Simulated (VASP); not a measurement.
# GaS monolayer under biaxial strain, part 4 of 7

Aim: strain GaS monolayer in both directions of its plane and follow energy, thickness and gap.

VASP 6.6.1, plane waves and PAW; the level of theory is named at each step.

So far, gap on the k-mesh (eV): step 2 (relaxing the monolayer) 2.54; step 5 (strained, atoms relaxed, biaxial strain -0.04) 2.73.

### 7. Strained, atoms relaxed, biaxial strain -0.03

This step: PBE with D3(BJ); plane waves and PAW (Ga, S) (VASP 6.6.1).

INCAR

```
SYSTEM = GaS
PREC = Normal
ENCUT = 350
EDIFF = 1E-06
NELM = 120
ISMEAR = 0
SIGMA = 0.03
LREAL = .FALSE.
ALGO = Fast
GGA = PE
IVDW = 12
NBANDS = 15
LORBIT = 11
LWAVE = .FALSE.
LCHARG = .FALSE.
KPAR = 4
IBRION = 2
NSW = 30
ISIF = 2
EDIFFG = -0.015
POTIM = 0.4
MAXMIX = 40
IDIPOL = 3
LDIPOL = .TRUE.
DIPOL = 0.5 0.5 0.5
```

POSCAR

```
GaS
1.0
    3.4950678911      0.0000000000      0.0000000000
   -1.7475339455      3.0268175816      0.0000000000
    0.0000000000      0.0000000000     22.0000000000
Ga S
2 2
Direct
    0.3333333333      0.6666666667      0.4442858712
    0.3333333333      0.6666666667      0.5557141288
    0.6666666667      0.3333333333      0.3942470002
    0.6666666667      0.3333333333      0.6057529998
```

KPOINTS

```
Automatic mesh
0
Gamma
12 12 1
0 0 0
```

The projector-augmented-wave data sets are Ga and S (PBE family, release 64).

On the command line:

```console
$ mpirun -np 4 vasp_std
```

The log of the run:

```text
[... set-up lines as in an earlier step ...]
 entering main loop
       N       E                     dE             d eps       ncg     rms          rms(c)
DAV:   1     0.105961584725E+03    0.10596E+03   -0.49080E+03   570   0.636E+02
DAV:   2    -0.404272274373E+01   -0.11000E+03   -0.10325E+03   866   0.141E+02
DAV:   3    -0.167300647653E+02   -0.12687E+02   -0.12560E+02   752   0.574E+01
DAV:   4    -0.170713042898E+02   -0.34124E+00   -0.34031E+00   825   0.113E+01
[...]
RMM:  15    -0.165161513026E+02   -0.33480E-04   -0.10124E-05   503   0.145E-02    0.589E-03
RMM:  16    -0.165161929416E+02   -0.41639E-04   -0.43678E-06   447   0.914E-03    0.270E-03
RMM:  17    -0.165161936507E+02   -0.70909E-06   -0.92178E-07   408   0.451E-03
   1 F= -.17404727E+02 E0= -.17404727E+02  d E =-.174047E+02
[... from here on, the cycles between the ionic steps are left out ...]
   2 F= -.17428394E+02 E0= -.17428394E+02  d E =-.236670E-01
   3 F= -.17428480E+02 E0= -.17428480E+02  d E =-.237529E-01
   4 F= -.17431681E+02 E0= -.17431681E+02  d E =-.320130E-02
   5 F= -.17436478E+02 E0= -.17436478E+02  d E =-.799808E-02
   6 F= -.17436601E+02 E0= -.17436601E+02  d E =-.812103E-02
[...]
reached required accuracy - stopping structural energy minimisation
```

Elapsed: 35 s, on 4 MPI ranks of Intel Xeon Platinum 8488C (Sapphire Rapids), shared host; peak memory 0.81 GiB; 2.3 min of CPU time.

From OUTCAR (step 7):

```text
 Edisp (eV)   -0.88046

 Edisp (eV)   -0.87941

  Total       2.37401     2.37401    -0.02407     0.00000     0.00000     0.00000
  in kB      16.34291    16.34291    -0.16573     0.00000     0.00000     0.00000
  external pressure =       10.84 kB  Pullay stress =        0.00 kB

 POSITION                                       TOTAL-FORCE (eV/Angst)
 -----------------------------------------------------------------------------------
     -0.00000      2.01788      9.77392        -0.000000      0.000000      0.000114
     -0.00000      2.01788     12.22608        -0.000000      0.000000     -0.000114
      1.74753      1.00894      8.61807         0.000000      0.000000      0.000519
      1.74753      1.00894     13.38193         0.000000     -0.000000     -0.000519
 -----------------------------------------------------------------------------------
    total drift:                                0.000002     -0.000001      0.000000

  FREE ENERGIE OF THE ION-ELECTRON SYSTEM (eV)
  ---------------------------------------------------
  free  energy   TOTEN  =       -17.4366007841 eV

  energy  without entropy=      -17.4366007841  energy(sigma->0) =      -17.43660078

[... 2 parts as in an earlier step ...]

[... 2 further parts left out ...]
[key lines of the parts left out:]
E-fermi :  -3.3057
```

Relaxation path:

```
step  energy less that of the first step (eV)  largest force (eV/Å)
   1                                   0.0000                0.5829
   2                                  -0.0237                0.2004
   3                                  -0.0238                0.1569
   4                                  -0.0270                0.1194
   5                                  -0.0318                0.0205
   6                                  -0.0319                0.0005
```

The atoms that moved most (Å):

```csv
atom,dx,dy,dz,length
S4,0.000,0.000,0.055,0.055
S3,0.000,0.000,-0.055,0.055
```

The relaxed structure:

```xyz
4
Lattice="3.4951 0.0000 0.0000 -1.7475 3.0268 0.0000 0.0000 0.0000 22.0000" Properties=species:S:1:pos:R:3
Ga    0.0000    2.0179    9.7739
Ga    0.0000    2.0179   12.2261
S     1.7475    1.0089    8.6181
S     1.7475    1.0089   13.3819
```

The run ended after 6 ionic steps, 0.032 eV below its first step, once the forces on the free atoms met EDIFFG = -0.015.

### 8. Strained, levels with spin-orbit coupling, biaxial strain -0.03

This step: PBE with D3(BJ), spin-orbit coupling; plane waves and PAW (Ga, S) (VASP 6.6.1).

INCAR

```
SYSTEM = GaS
PREC = Normal
ENCUT = 350
EDIFF = 1E-06
NELM = 120
ISMEAR = 0
SIGMA = 0.03
LREAL = .FALSE.
ALGO = Fast
GGA = PE
IVDW = 12
LNONCOLLINEAR = .TRUE.
MAGMOM = 0 0 0 0 0 0 0 0 0 0 0 0
NBANDS = 30
GGA_COMPAT = .FALSE.
LASPH = .TRUE.
LSORBIT = .TRUE.
LWAVE = .FALSE.
LCHARG = .FALSE.
KPAR = 4
IDIPOL = 3
LDIPOL = .TRUE.
DIPOL = 0.5 0.5 0.5
LVHAR = .TRUE.
LVACPOTAV = .TRUE.
```

POSCAR

```
GaS
1.0
    3.4950678911      0.0000000000      0.0000000000
   -1.7475339455      3.0268175816      0.0000000000
    0.0000000000      0.0000000000     22.0000000000
Ga S
2 2
Direct
    0.3333333333      0.6666666667      0.4442689267
    0.3333333333      0.6666666667      0.5557310733
    0.6666666667      0.3333333333      0.3917305120
    0.6666666667      0.3333333333      0.6082694880
```

KPOINTS is that of step 7.

KPOINTS_OPT

```
Line mode
14
Line-mode
Reciprocal
  0.00000000   0.00000000   0.00000000 GAMMA
  0.50000000   0.00000000   0.00000000 M

  0.50000000   0.00000000   0.00000000 M
  0.33333333   0.33333333   0.00000000 K

  0.33333333   0.33333333   0.00000000 K
  0.00000000   0.00000000   0.00000000 GAMMA
```

On the command line:

```console
$ mpirun -np 4 vasp_ncl
```

The log of the run:

```text
[... set-up lines as in an earlier step ...]
 entering main loop
       N       E                     dE             d eps       ncg     rms          rms(c)
DAV:   1     0.110860582716E+03    0.11086E+03   -0.47721E+03  1884   0.639E+02
DAV:   2    -0.779542665140E+00   -0.11164E+03   -0.10573E+03  2700   0.151E+02
DAV:   3    -0.165477430083E+02   -0.15768E+02   -0.15590E+02  2320   0.619E+01
DAV:   4    -0.170996271192E+02   -0.55188E+00   -0.55005E+00  2508   0.140E+01
[...]
RMM:  22    -0.165716260679E+02   -0.19896E-05   -0.41491E-08  1178   0.102E-03    0.231E-04
RMM:  23    -0.165716271291E+02   -0.10612E-05   -0.24970E-08  1044   0.953E-04    0.300E-04
RMM:  24    -0.165716275174E+02   -0.38835E-06   -0.16163E-08   962   0.885E-04
 [... a notice as in an earlier step ...]

   1 F= -.17451038E+02 E0= -.17451038E+02  d E =-.165545E-16  mag=    -0.0000     0.0000     0.0000
 Start KPOINTS_OPT (optional k-point list driver)
k-point batch [1-31\42]
       N       E                     dE             ncg
DAV:   1    -0.780857836631E+03   -0.12915E+05     1860
DAV:   2    -0.416578672126E+04   -0.33849E+04     2728
DAV:   3    -0.461784443556E+04   -0.45206E+03     2248
DAV:   4    -0.463334674061E+04   -0.15502E+02     2480
[...]
DAV:   8    -0.463374762962E+04   -0.25135E-04     2268
DAV:   9    -0.463374763086E+04   -0.12354E-05     1726
DAV:  10    -0.463374763102E+04   -0.15775E-06     1612
k-point batch [32-42\42]
       N       E                     dE             ncg
DAV:   1     0.101190867563E+05   -0.23613E+04      676
DAV:   2     0.900267714119E+04   -0.11164E+04      978
DAV:   3     0.882951031596E+04   -0.17317E+03      824
DAV:   4     0.882322726344E+04   -0.62831E+01      968
DAV:   5     0.882306086145E+04   -0.16640E+00      892
DAV:   6     0.882305392850E+04   -0.69330E-02      988
DAV:   7     0.882305372478E+04   -0.20372E-03      906
DAV:   8     0.882305371338E+04   -0.11392E-04      858
DAV:   9     0.882305371285E+04   -0.53861E-06      714
```

Run time: 2.5 min. Hardware: 4 MPI ranks; peak memory 2.2 GiB.

Parts of OUTCAR (step 8):

```text
 Edisp (eV)   -0.87941

  Total       2.36720     2.36720    -0.05064     0.00000     0.00000    -0.00000
  in kB      16.29602    16.29602    -0.34860     0.00000     0.00000    -0.00000
  external pressure =       10.75 kB  Pullay stress =        0.00 kB

 POSITION                                       TOTAL-FORCE (eV/Angst)
 -----------------------------------------------------------------------------------
     -0.00000      2.01788      9.77392         0.000000     -0.000000      0.010118
     -0.00000      2.01788     12.22608         0.000000      0.000000     -0.010118
      1.74753      1.00894      8.61807         0.000000      0.000000      0.002805
      1.74753      1.00894     13.38193        -0.000000      0.000000     -0.002805
 -----------------------------------------------------------------------------------
    total drift:                                0.000001     -0.000000     -0.000000

  FREE ENERGIE OF THE ION-ELECTRON SYSTEM (eV)
  ---------------------------------------------------
  free  energy   TOTEN  =       -17.4510377460 eV

  energy  without entropy=      -17.4510377460  energy(sigma->0) =      -17.45103775

[... 2 parts as in an earlier step ...]

[... 1 further part left out ...]
[key lines of the parts left out:]
E-fermi :  -3.2736
```

### 9. Strained, atoms relaxed, biaxial strain -0.02

This step: PBE with D3(BJ); plane waves and PAW (Ga, S) (VASP 6.6.1).

INCAR

```
SYSTEM = GaS
PREC = Normal
ENCUT = 350
EDIFF = 1E-06
NELM = 120
ISMEAR = 0
SIGMA = 0.03
LREAL = .FALSE.
ALGO = Fast
GGA = PE
IVDW = 12
NBANDS = 15
LORBIT = 11
LWAVE = .FALSE.
LCHARG = .FALSE.
KPAR = 4
IBRION = 2
NSW = 30
ISIF = 2
EDIFFG = -0.015
POTIM = 0.4
MAXMIX = 40
IDIPOL = 3
LDIPOL = .TRUE.
DIPOL = 0.5 0.5 0.5
```

POSCAR

```
GaS
1.0
    3.5310995188      0.0000000000      0.0000000000
   -1.7655497594      3.0580218866      0.0000000000
    0.0000000000      0.0000000000     22.0000000000
Ga S
2 2
Direct
    0.3333333333      0.6666666667      0.4442858712
    0.3333333333      0.6666666667      0.5557141288
    0.6666666667      0.3333333333      0.3942470002
    0.6666666667      0.3333333333      0.6057529998
```

KPOINTS is that of step 8.

On the command line:

```console
$ mpirun -np 4 vasp_std
```

The log of the run:

```text
[... set-up lines as in an earlier step ...]
 entering main loop
       N       E                     dE             d eps       ncg     rms          rms(c)
DAV:   1     0.105998097095E+03    0.10600E+03   -0.49132E+03   570   0.634E+02
DAV:   2    -0.372868073757E+01   -0.10973E+03   -0.10306E+03   817   0.147E+02
DAV:   3    -0.167963120956E+02   -0.13068E+02   -0.12937E+02   780   0.584E+01
DAV:   4    -0.171368832269E+02   -0.34057E+00   -0.34015E+00   804   0.114E+01
[...]
RMM:  17    -0.165932547054E+02   -0.42913E-05   -0.12211E-06   410   0.458E-03    0.196E-03
RMM:  18    -0.165932594944E+02   -0.47890E-05   -0.36099E-07   398   0.304E-03    0.129E-03
RMM:  19    -0.165932600059E+02   -0.51150E-06   -0.13691E-07   311   0.169E-03
   1 F= -.17462904E+02 E0= -.17462904E+02  d E =-.174629E+02
[... from here on, the cycles between the ionic steps are left out ...]
   2 F= -.17472975E+02 E0= -.17472975E+02  d E =-.100710E-01
   3 F= -.17472976E+02 E0= -.17472976E+02  d E =-.100722E-01
   4 F= -.17474447E+02 E0= -.17474447E+02  d E =-.147007E-02
   5 F= -.17476701E+02 E0= -.17476701E+02  d E =-.372411E-02
   6 F= -.17476771E+02 E0= -.17476771E+02  d E =-.379435E-02
[...]
reached required accuracy - stopping structural energy minimisation
```

Elapsed: 35 s, on 4 MPI ranks; peak memory 0.81 GiB; 2.1 min of CPU time.

OUTCAR, selected parts (step 9):

```text
 Edisp (eV)   -0.86420

 Edisp (eV)   -0.86332

  Total       1.53000     1.53000    -0.03701     0.00000    -0.00000     0.00000
  in kB      10.31879    10.31879    -0.24960     0.00000    -0.00000     0.00000
  external pressure =        6.80 kB  Pullay stress =        0.00 kB

 POSITION                                       TOTAL-FORCE (eV/Angst)
 -----------------------------------------------------------------------------------
     -0.00000      2.03868      9.77314         0.000000      0.000000      0.001044
     -0.00000      2.03868     12.22686         0.000000      0.000000     -0.001044
      1.76555      1.01934      8.63500        -0.000000     -0.000000      0.004276
      1.76555      1.01934     13.36500        -0.000000      0.000000     -0.004276
 -----------------------------------------------------------------------------------
    total drift:                                0.000002     -0.000001      0.000000

  FREE ENERGIE OF THE ION-ELECTRON SYSTEM (eV)
  ---------------------------------------------------
  free  energy   TOTEN  =       -17.4767707977 eV

  energy  without entropy=      -17.4767707977  energy(sigma->0) =      -17.47677080

[... 2 parts as in an earlier step ...]

[... 2 further parts left out ...]
[key lines of the parts left out:]
E-fermi :  -3.2943
```

The steps of the relaxation:

```csv
step,energy less that of the first step (eV),largest force (eV/Å)
1,0.0000,0.3756
2,-0.0101,0.1116
3,-0.0101,0.1079
4,-0.0115,0.0835
5,-0.0138,0.0167
6,-0.0139,0.0043
```

The atoms that moved most (Å):

| atom | dx | dy | dz | length |
| --- | --- | --- | --- | --- |
| S4 | 0.000 | 0.000 | 0.038 | 0.038 |
| S3 | 0.000 | 0.000 | -0.038 | 0.038 |

The relaxed structure:

```xyz
4
Lattice="3.5311 0.0000 0.0000 -1.7655 3.0580 0.0000 0.0000 0.0000 22.0000" Properties=species:S:1:pos:R:3
Ga    0.0000    2.0387    9.7731
Ga    0.0000    2.0387   12.2269
S     1.7655    1.0193    8.6350
S     1.7655    1.0193   13.3650
```

The run ended after 6 ionic steps, 0.014 eV below its first step, once the forces on the free atoms met EDIFFG = -0.015.

### 10. Strained, levels with spin-orbit coupling, biaxial strain -0.02

This step: PBE with D3(BJ), spin-orbit coupling; plane waves and PAW (Ga, S) (VASP 6.6.1).

INCAR

```
SYSTEM = GaS
PREC = Normal
ENCUT = 350
EDIFF = 1E-06
NELM = 120
ISMEAR = 0
SIGMA = 0.03
LREAL = .FALSE.
ALGO = Fast
GGA = PE
IVDW = 12
LNONCOLLINEAR = .TRUE.
MAGMOM = 0 0 0 0 0 0 0 0 0 0 0 0
NBANDS = 30
GGA_COMPAT = .FALSE.
LASPH = .TRUE.
LSORBIT = .TRUE.
LWAVE = .FALSE.
LCHARG = .FALSE.
KPAR = 4
IDIPOL = 3
LDIPOL = .TRUE.
DIPOL = 0.5 0.5 0.5
LVHAR = .TRUE.
LVACPOTAV = .TRUE.
```

POSCAR

```
GaS
1.0
    3.5310995188      0.0000000000      0.0000000000
   -1.7655497594      3.0580218866      0.0000000000
    0.0000000000      0.0000000000     22.0000000000
Ga S
2 2
Direct
    0.3333333333      0.6666666667      0.4442335931
    0.3333333333      0.6666666667      0.5557664069
    0.6666666667      0.3333333333      0.3925001663
    0.6666666667      0.3333333333      0.6074998337
```

KPOINTS is that of step 9.

KPOINTS_OPT is that of step 8.

On the command line:

```console
$ mpirun -np 4 vasp_ncl
```

The log of the run:

```text
[... set-up lines as in an earlier step ...]
 entering main loop
       N       E                     dE             d eps       ncg     rms          rms(c)
DAV:   1     0.111050285610E+03    0.11105E+03   -0.47202E+03  1884   0.636E+02
DAV:   2    -0.868848480137E+00   -0.11192E+03   -0.10676E+03  2788   0.152E+02
DAV:   3    -0.166148772688E+02   -0.15746E+02   -0.15571E+02  2354   0.617E+01
DAV:   4    -0.171486617135E+02   -0.53378E+00   -0.53237E+00  2444   0.138E+01
[...]
RMM:  21    -0.166278189510E+02   -0.27358E-05   -0.64290E-08  1316   0.122E-03    0.370E-04
RMM:  22    -0.166278209111E+02   -0.19601E-05   -0.51934E-08  1272   0.110E-03    0.300E-04
RMM:  23    -0.166278217432E+02   -0.83207E-06   -0.19129E-08   960   0.857E-04
 [... a notice as in an earlier step ...]

   1 F= -.17491146E+02 E0= -.17491146E+02  d E =-.544682E-11  mag=     0.0000     0.0000     0.0000
 Start KPOINTS_OPT (optional k-point list driver)
k-point batch [1-31\42]
       N       E                     dE             ncg
DAV:   1    -0.850700980212E+03   -0.12757E+05     1876
DAV:   2    -0.419565122660E+04   -0.33450E+04     2750
DAV:   3    -0.464392019088E+04   -0.44827E+03     2278
DAV:   4    -0.465926366126E+04   -0.15343E+02     2430
[...]
DAV:   8    -0.465970553620E+04   -0.28663E-04     2352
DAV:   9    -0.465970553726E+04   -0.10578E-05     1764
DAV:  10    -0.465970553739E+04   -0.13789E-06     1646
k-point batch [32-42\42]
       N       E                     dE             ncg
DAV:   1     0.100092559799E+05   -0.23870E+04      684
DAV:   2     0.892737737969E+04   -0.10819E+04      982
DAV:   3     0.876310336647E+04   -0.16427E+03      842
DAV:   4     0.875742934404E+04   -0.56740E+01      976
DAV:   5     0.875728805188E+04   -0.14129E+00      900
DAV:   6     0.875728305114E+04   -0.50007E-02      978
DAV:   7     0.875728284009E+04   -0.21106E-03      908
DAV:   8     0.875728282831E+04   -0.11775E-04      858
DAV:   9     0.875728282762E+04   -0.69258E-06      754
```

Run time: 2.5 min. Hardware: 4 MPI ranks; peak memory 2.2 GiB.

From OUTCAR (step 10):

```text
 Edisp (eV)   -0.86332

  Total       1.52557     1.52557    -0.06381     0.00000     0.00000    -0.00000
  in kB      10.28893    10.28893    -0.43036     0.00000     0.00000    -0.00000
  external pressure =        6.72 kB  Pullay stress =        0.00 kB

 POSITION                                       TOTAL-FORCE (eV/Angst)
 -----------------------------------------------------------------------------------
     -0.00000      2.03868      9.77314        -0.000000      0.000000      0.011942
     -0.00000      2.03868     12.22686        -0.000000      0.000000     -0.011942
      1.76555      1.01934      8.63500         0.000000     -0.000000      0.003684
      1.76555      1.01934     13.36500         0.000000     -0.000000     -0.003684
 -----------------------------------------------------------------------------------
    total drift:                                0.000004     -0.000002      0.000000

  FREE ENERGIE OF THE ION-ELECTRON SYSTEM (eV)
  ---------------------------------------------------
  free  energy   TOTEN  =       -17.4911462699 eV

  energy  without entropy=      -17.4911462699  energy(sigma->0) =      -17.49114627

[... 2 parts as in an earlier step ...]

[... 1 further part left out ...]
[key lines of the parts left out:]
E-fermi :  -3.3039
```

On-site spin-orbit energy by atom:

| atom | on-site spin-orbit energy (eV) |
| --- | --- |
| Ga1 | -0.0047 |
| Ga2 | -0.0047 |
| S3 | -0.0019 |
| S4 | -0.0019 |

[end of part 4 of 7]

[Lines on the potential files, build, host, timing and source positions are cut from VASP's logs without a mark.]

[Logs are printed without paths, hosts, clocks, repeated set-up lines and the standing remarks that a program may print on its own settings, such as how far it seeks lower states.]

[Hosts, paths, dates, database ids (printed as entryN), source tags and the programs' standing remarks are cut or masked in the printed files.]

[Runs that stopped without an error message from VASP are left out.]

[In band tables of VASP the shares of atoms and orbitals are scaled to a sum of 1 inside the atoms' spheres.]
